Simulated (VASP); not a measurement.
These are PBE GGA, VASP's PBE PAW potentials (set 64) (plane waves; VASP) values and carry that method's errors.

VASP input:

**POSCAR**
```
V slab of MgO/V
1.0
  2.9769200000   0.0000000000   0.0000000000
  0.0000000000   2.9769200000   0.0000000000
  0.0000000000   0.0000000000  21.0600000000
V
5
direct
  0.5000000000   0.5000000000   0.3655542209
  0.0000000000   0.0000000000   0.4273110493
  0.5000000000   0.5000000000   0.5000000000
  0.0000000000   1.0000000000   0.5726889507
  0.5000000000   0.5000000000   0.6344457791
```

KPOINTS:
```
K-points
0
Gamma
 8 8 1
0 0 0
```

INCAR:
```
! general
SYSTEM  = V slab of MgO/V
PREC    = Normal
ENCUT   = 450
LREAL   = Auto
LASPH   = .TRUE.   ! aspherical one-centre terms
SYMPREC = 1E-4

! electronic loop
EDIFF   = 1E-6   ! SCF stop (eV)
NELM    = 100   ! most electronic steps
NELMIN  = 4
ALGO    = Normal   ! blocked Davidson
LMAXMIX = 4   ! l cut-off of mixed one-centre charges

! smearing
ISMEAR  = 1   ! Methfessel-Paxton
SIGMA   = 0.1   ! width (eV)

! functional
GGA     = PE   ! PBE

! output
LWAVE   = .FALSE.
LCHARG  = .FALSE.
LORBIT  = 11   ! lm-projected
LVHAR   = .TRUE.

! other
LDIPOL  = .TRUE.
IDIPOL  = 3
DIPOL   = 0.5 0.5 0.5
```

POTCAR, in this order: V_sv (PBE.64 set). Program: vasp_std. Read from the step before: WAVECAR.

Output of the run:

### OSZICAR
```
       N       E                     dE             d eps       ncg     rms          rms(c)
DAV:   1    -0.423039765634E+02   -0.42304E+02   -0.16862E-04  1570   0.807E-02    0.482E-02
DAV:   2    -0.423043087508E+02   -0.33219E-03   -0.32790E-03  1571   0.391E-01    0.198E-01
DAV:   3    -0.423039691458E+02    0.33961E-03   -0.19673E-03  1585   0.315E-01    0.513E-02
DAV:   4    -0.423039540751E+02    0.15071E-04   -0.11136E-04  1559   0.795E-02    0.470E-03
DAV:   5    -0.423039545961E+02   -0.52098E-06   -0.38941E-06  1187   0.137E-02
   1 F= -.42303955E+02 E0= -.42303273E+02  d E =-.204466E-02
```

### OUTCAR
```
------------------------ aborting loop because EDIFF is reached ----------------------------------------
  FORCE on cell =-STRESS in cart. coord.  units (eV):
  Direction    XX          YY          ZZ          XY          YZ          ZX
  --------------------------------------------------------------------------------------
  Total       -0.8679214     -0.8679214     -0.3472333      0.0000000      0.0000000      0.0000000
  in kB       -7.4507209     -7.4507209     -2.9808441      0.0000000      0.0000000      0.0000000
  external PRESSURE =      -5.9607620 kB  Pullay stress =       0.0000000 kB
  volume of cell :      186.63
      direct lattice vectors                 reciprocal lattice vectors
     2.976920000  0.000000000  0.000000000     0.335917660  0.000000000  0.000000000
     0.000000000  2.976920000  0.000000000     0.000000000  0.335917660  0.000000000
     0.000000000  0.000000000 21.060000000     0.000000000  0.000000000  0.047483381
 POSITION                                       TOTAL-FORCE (eV/Angst)
 -----------------------------------------------------------------------------------
      1.48846      1.48846      7.69857         0.000000     -0.000000     -0.002553
      0.00000      0.00000      8.99917        -0.000000      0.000000      0.000080
      1.48846      1.48846     10.53000         0.000000      0.000000      0.000000
      0.00000      0.00000     12.06083         0.000000      0.000000     -0.000080
      1.48846      1.48846     13.36143        -0.000000     -0.000000      0.002553
 -----------------------------------------------------------------------------------
    total drift:                                0.000000      0.000000      0.000000
  FREE ENERGIE OF THE ION-ELECTRON SYSTEM (eV)
  ---------------------------------------------------
  free  energy   TOTEN  =       -42.3039545961 eV

  energy  without entropy=      -42.3019099342  energy(sigma->0) =      -42.30327304

 total charge

# of ion       s       p       d       tot
------------------------------------------
    1        2.349   6.130   3.096  11.575
    2        2.359   6.235   3.168  11.762
    3        2.337   6.240   3.069  11.645
    4        2.359   6.235   3.168  11.762
    5        2.349   6.130   3.096  11.575
--------------------------------------------------
tot         11.752  30.970  15.597  58.320
```
(Selected blocks of OUTCAR.)

OUTCAR:
```
 val. band max:        1.3441716294   @ k =   0.0000   0.0000   0.0000

 cond. band min:       1.3515357143   @ k =   0.3750   0.1250   0.0000


 Fermi energy:         1.3441811617

 k-point     1 :       0.0000    0.0000    0.0000
  band No.  band energies     occupation
      1     -62.7205      2.00000
      2     -62.7147      2.00000
      3     -62.4454      2.00000
      4     -62.1508      2.00000
      5     -62.1156      2.00000
      6     -36.6818      2.00000
      7     -36.6812      2.00000
      8     -36.5609      2.00000
      9     -36.5609      2.00000
     10     -36.5352      2.00000
     11     -36.5352      2.00000
     12     -36.4237      2.00000
     13     -36.2361      2.00000
     14     -36.2361      2.00000
     15     -36.0784      2.00000
     16     -35.8692      2.00000
     17     -35.8544      2.00000
     18     -35.8544      2.00000
     19     -35.7701      2.00000
     20     -35.7701      2.00000
     21      -4.8716      2.00000
     22      -3.4789      2.00000
     23      -1.8961      2.00000
     24      -1.7768      2.00000
     25      -1.5682      2.00000
     26      -1.1626      2.00000
     27      -1.1191      2.00000
     28       0.5236      2.00000
     29       1.3442      1.00016
     30       1.4023      0.17689
     31       1.5761     -0.00499
     32       1.6354     -0.00030
     33       1.6354     -0.00030
     34       1.7537     -0.00000
     35       1.7537     -0.00000
     36       1.9024     -0.00000
     37       2.0170     -0.00000
     38       2.0170     -0.00000
     39       2.4793     -0.00000

 k-point     2 :       0.1250    0.0000    0.0000
  band No.  band energies     occupation
      1     -62.7119      2.00000
      2     -62.7071      2.00000
      3     -62.4394      2.00000
      4     -62.1534      2.00000
      5     -62.1229      2.00000
      6     -36.7068      2.00000
      7     -36.7026      2.00000
      8     -36.5928      2.00000
      9     -36.5800      2.00000
...
```

The cell is a thin slab with vacuum, built from V (bcc). The run is not spin-polarised, so no magnetic state was tried.
